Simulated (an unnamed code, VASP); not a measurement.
# Cross-check of Te2Mo between VASP and the unnamed code

Wanted: the spread between two codes on one cell, functional and k mesh. The cell is taken from a series of runs on this material, whose earlier steps may have relaxed, scaled, displaced or heated it; both programs get it as it stands.

Program: the unnamed code. Level of theory: plane waves, with VASP 6.6.1 beside it; PBEsol. Results are calculated unless marked as measured.

**1. The structure**

The cell holds 3 atoms: 1 Mo and 2 Te. Its edges and angles: a = 3.430 Å, b = 3.404 Å, c = 30.424 Å, α = 90.0°, β = 90.0°, γ = 120.2°. Vacuum lies along c.

Structure file:

```cif
data_structure
_symmetry_space_group_name_H-M 'P 1'
_symmetry_Int_Tables_number 1
_cell_length_a 3.4296
_cell_length_b 3.4039
_cell_length_c 30.4240
_cell_angle_alpha 90.000
_cell_angle_beta 90.000
_cell_angle_gamma 120.250
_cell_volume 306.81
loop_
_atom_site_label
_atom_site_type_symbol
_atom_site_fract_x
_atom_site_fract_y
_atom_site_fract_z
_atom_site_occupancy
Mo1 Mo 0.00000 0.00000 0.32869 1
Te2 Te 0.33440 0.66880 0.39023 1
Te3 Te 0.66560 0.33120 0.26714 1
```

**2. The unnamed code: zone-centre phonons, PBEsol**

The unnamed code runs on its PAW soft_1 files.

Second derivatives magnify differences that forces hide, and they need a tight electronic threshold.

input.yaml

```yaml
crystal:
  lattice:
    - [3.4296028271, 0.0, 0.0]
    - [-1.7148014135, 2.9404219414, 0.0]
    - [0.0, 0.0, 30.424]
  atoms:
    - { symbol: Mo, position: [0.0, 0.0, 0.328687878] }
    - { symbol: Te, position: [0.3343995223, 0.6687990447, 0.3902320432] }
    - { symbol: Te, position: [0.6656004777, 0.3312009553, 0.2671437128] }
  periodic: [true, true, false]
kpoints:
  mp_grid: { grid: [15, 15, 1] }
hamiltonian:
  xc: pbesol
  pseudopotentials: { kind: paw, paw: { folder: soft_1 }, xc_functional: pbe }
scf:
  occupations: { method: methfessel_paxton, width: 0.2 }
output:
  eigenvalues: true
phonons:
  method: dfpt
```

Started as:

```sh
$ dft run input.yaml --threads 4 --pin off --max-ram 16384MiB --backend cpu --events-out ev --progress --plain --runs-dir out
```

Numbers of over 12 decimals in the logs are rounded to 6 here.

Output:

```text
Warning: crystal.symmetry: narrowed to the stabiliser of the run's FFT grids — unitary ops 4 → 2. A phonons.method: dfpt run fills in the rows of the dynamical matrix that it does not solve by its symmetry operations, which is exact only for operations that map its FFT grids onto themselves: filled in by any other, the frequencies could depend on the order in which like atoms are typed, or, by more than the grids' own error, on where the crystal sits among the grids' points. Excluded: 2 operations. The run can therefore solve more perturbations, solve them on more k-points, or both, and cost more. [rest of the remark cut]
Engine: dft, aarch64-unknown-linux-gnu
Pseudopotentials: kind: paw
Pseudopotential: Mo, paw, valence charge 14, recommended cutoff 420 eV (normal), soft_1/Mo.paw
Pseudopotential: Te, paw, valence charge 16, recommended cutoff 420 eV (normal), soft_1/Te.paw
Functional definition: PBEsol
  exchange = pbesol_x
  correlation = pbesol_c
Crystal: 3 atoms, lattice volume = 306.810 Å³
Basis set: ecut = 420 eV, 5989 PW (Γ), exchange–correlation on 48×48×432 points (8 copies of the dense FFT grid, shifted against one another)
Bands: 28, of which v1, the nominal top of the filled ones, is band 23 counted from 1 (22 counted from 0)
Symmetry: 4 space group operations
k-points: 64 of 225 (irreducible under 2 space group operations, time reversal used)
Non-local potential: Mo, projectors of the file, l = 0: 3, l = 1: 2, l = 2: 2, l = 3: 1
Non-local potential: Te, projectors of the file, l = 0: 2, l = 1: 2, l = 2: 2, l = 3: 1
PAW form: soft (Blöchl's): semilocal exchange-correlation on the pseudo side does not see the compensation charge
PAW frozen core: Mo, regenerated for the run's functional, and the local potential with it (the file was generated under x = pbe(κ = 0.804, μ = 0.219515), c = pbe(β = 0.066725))
PAW frozen core: Te, regenerated for the run's functional, and the local potential with it (the file was generated under x = pbe(κ = 0.804, μ = 0.219515), c = pbe(β = 0.066725))
PAW one-centre angular grid: Mo, 590 points (default); XC on 64 Gauss nodes
PAW one-centre angular grid: Te, 590 points (default); XC on 64 Gauss nodes
Initial density: superposition of atomic densities (neutral atoms: chi_scale 0, normalization atom)
Initial wavefunctions: pseudopotential atomic-orbital guess
Functional: x = pbesol(κ = 0.804, μ = 0.123457), c = pbesol(β = 0.046)
SCF iter   1: F=—  HF=-18701.699402 eV  |F-HF|=—  |Δ(HF+E_count)|=         —  Δρ=2.36e-2  dr2=2.35e0  ethr=3.10e-3  ⟨swp⟩=15.8  Hψ=13898  notcnv=0
preconditioner: auto → LDOS  [metal: Δε(μ)=0.011 eV  Ē_g=7.771 eV  σ=0.200 eV  W_gap=0.05  n_scr=18 (ndim 8)  ℏωp=9.0 eV  f_vac=0.735  D(μ)=0.73/eV (n_scr^D=6)  β→1.0]
SCF iter   2: F=—  HF=-18701.671710 eV  |F-HF|=—  |Δ(HF+E_count)|=   2.77e-2  S|Δr|=    0.00e0  Δρ=2.45e-2  dr2=2.72e0  ethr=3.10e-3  ⟨swp⟩=4.4  Hψ=5089  notcnv=0  defer=7
SCF iter   3: F=—  HF=-18700.991611 eV  |F-HF|=—  |Δ(HF+E_count)|=   6.80e-1  S|Δr|=    0.00e0  Δρ=3.67e-3  dr2=7.65e-2  ethr=3.10e-3  ⟨swp⟩=3.9  Hψ=4949  notcnv=0  defer=10
SCF iter   4: F=—  HF=-18700.978930 eV  |F-HF|=—  |Δ(HF+E_count)|=   1.27e-2  S|Δr|=    0.00e0  Δρ=8.48e-4  dr2=8.49e-3  ethr=1.66e-4  ⟨swp⟩=2.7  Hψ=3062  notcnv=0  defer=6
SCF iter   5: F=—  HF=-18700.977229 eV  |F-HF|=—  |Δ(HF+E_count)|=   1.70e-3  S|Δr|=    0.00e0  Δρ=2.29e-4  dr2=2.45e-4  ethr=1.85e-5  ⟨swp⟩=4.1  Hψ=4312  notcnv=0  defer=6
SCF iter   6: F=—  HF=-18700.977265 eV  |F-HF|=—  |Δ(HF+E_count)|=   3.57e-5  S|Δr|=    0.00e0  Δρ=5.62e-5  dr2=5.65e-6  ethr=5.33e-7  ⟨swp⟩=3.6  Hψ=3849  notcnv=0  defer=6
SCF iter   7: F=—  HF=-18700.977276 eV  |F-HF|=—  |Δ(HF+E_count)|=   1.14e-5  S|Δr|=    0.00e0  Δρ=9.66e-6  dr2=1.94e-7  ethr=1.23e-8  ⟨swp⟩=3.6  Hψ=4177  notcnv=0  defer=6
SCF iter   8: F=—  HF=-18700.977264 eV  |F-HF|=—  |Δ(HF+E_count)|=   1.20e-5  S|Δr|=    0.00e0  Δρ=1.60e-6  dr2=7.00e-9  ethr=4.22e-10  ⟨swp⟩=3.9  Hψ=4295  notcnv=0  defer=6
SCF iter   9: F=—  HF=-18700.977264 eV  |F-HF|=—  |Δ(HF+E_count)|=   1.42e-8  S|Δr|=    0.00e0  Δρ=2.68e-7  dr2=6.20e-10  ethr=1.52e-11  ⟨swp⟩=3.6  Hψ=4185  notcnv=0  defer=6
SCF iter  10: F=—  HF=-18700.977264 eV  |F-HF|=—  |Δ(HF+E_count)|=   1.44e-9  S|Δr|=    0.00e0  Δρ=5.49e-8  dr2=1.58e-11  ethr=1.35e-12  ⟨swp⟩=3.1  Hψ=3286  notcnv=0  defer=6
SCF iter  11: F=-18700.977264 eV  HF=-18700.977264 eV  |F-HF|=1.46e-11  |Δ(HF+E_count)|=  1.93e-10  S|Δr|=    0.00e0  Δρ=1.45e-8  dr2=6.69e-13  ethr=1.00e-12  ⟨swp⟩=16.7  Hψ=14631  notcnv=0
SCF 1 converged in 11 iterations: F = -18700.977264 eV  dr2 = 6.69e-13
  greatest PAW one-centre occupation: 0.998 electrons in one spin orbital (limit 2), on the Mo atom at site 0 (counted from 0), in its partial waves of l = 0
DFPT response loops at Γ: preconditioner auto → none (partly filled bands, converged f_vac=0.739); β = 0.50; Broyden in place of MSR1
SCF converged after 11 iterations
Stability not checked: this state was not tested for a lower state beside it, because cold or Methfessel-Paxton smearing, or corrected tetrahedra, fill the levels in a way that the test cannot read (fill_not_monotonic; see scf.lower_state_search)
Free energy (F): -18700.977264 eV
Harris-Foulkes:  -18700.977264 eV  (|F-HF|=1.46e-11)
Internal energy: -18700.982371 eV  (E = F + TS)
E sigma→0 (E₀):  -18700.978541 eV
Entropy (-TS):   0.005107 eV (1.702 meV/atom)
Fermi energy:    -4.249209 eV
--- Per-component energies (eV) ---
  E_band       = -1362.860930
  E_kinetic    = 769.745981
  E_local      = -112305.039549  (includes V_loc(G=0)·N_el)
  E_nonlocal   = 289.123579
  E_hartree    = 55631.269964
  E_xc         = -418.774838
  E_vxc        = -423.726251  (∫ρ·V_xc dr)
  E_paw        = -12343.013523  (= ΣΔE_a)
  E_vpaw       = -955.504724  (= ΣTr[D̂ρ^β])
  E_aug_tail   = 0.000217  (compensation charges beyond the density's cutoff)
  E_ewald      = 49674.746875
  E_core_change = 0.958922  (= ΣΔE_core)
  E_smearing   = 0.005107  (= −TS)
  E_closure    = 0.000000  (closes the sum)
  Σ components = -18700.977264   (vs F -18700.977264, Δ=0.00e0)
--- Band table (eV; the first three rows and the last of 64) ---
  k-point 0: bands = [... 19 lower, -6.5456, -5.7886, -4.9807, -4.9030, -2.4797, -2.3749, -0.6791, -0.4397, ... 1 higher]
  k-point 1: bands = [... 19 lower, -6.4397, -5.7825, -5.0661, -5.0130, -2.7259, -2.4711, -0.8184 (-0.8185°), -0.5801, ... 1 higher]
  k-point 2: bands = [... 19 lower, -6.3789, -5.8613, -5.3286, -5.2469, -3.3288, -2.5096, -1.7104, -0.7695, ... 1 higher]
  k-point 63: bands = [... 19 lower, -7.8257, -7.5598, -6.7565, -4.4813, -4.1143, -3.0429, -2.8207, -1.1290, ... 1 higher]
  ° read free of the cell's end (the report's vacuum.weakly_bound_levels)
--- Phonons (Γ-DFPT): 9 representative perturbations + reference, on 64 of 225 k-points (Σ response iterations 37) ---
  ASR residual: 1.147e-4 → 0.000e0 eV/Å²; symmetrization residual: 5.572e-5 eV/Å²
  The last average, over the group as it would stand without the narrowing to the FFT grids, took up to 6.299e-6 eV/Å² of the zone centre's force constants
  ASR residual per site (eV/Å²): 1.15e-4 4.19e-5 4.86e-5
  Γ frequencies (cm⁻¹): 0.00 0.00 0.00 112.40 112.84 163.79 180.92 183.09 248.42
  non-analytic LO–TO correction: not included (Born effective charges unavailable; polar crystals: no LO–TO splitting at Γ)
```

Run time: 2.6 min. Hardware: 4 threads of Arm Neoverse V1, shared host; peak memory 2 GiB.

The column dr2 measures how far the density is from self-consistency, as an energy; F and HF (Harris–Foulkes) agree once it is small.

[end of part 1 of 2]

[Lines on the potential files, build, host, timing and source positions are cut from VASP's logs without a mark.]

[Logs are printed without paths, hosts, clocks, repeated set-up lines and the standing remarks that a program may print on its own settings, such as how far it seeks lower states.]

[Hosts, paths, dates, database ids (printed as entryN), source tags and the programs' standing remarks are cut or masked in the printed files.]

[VASP runs that did not converge can be left out without a line of their own.]
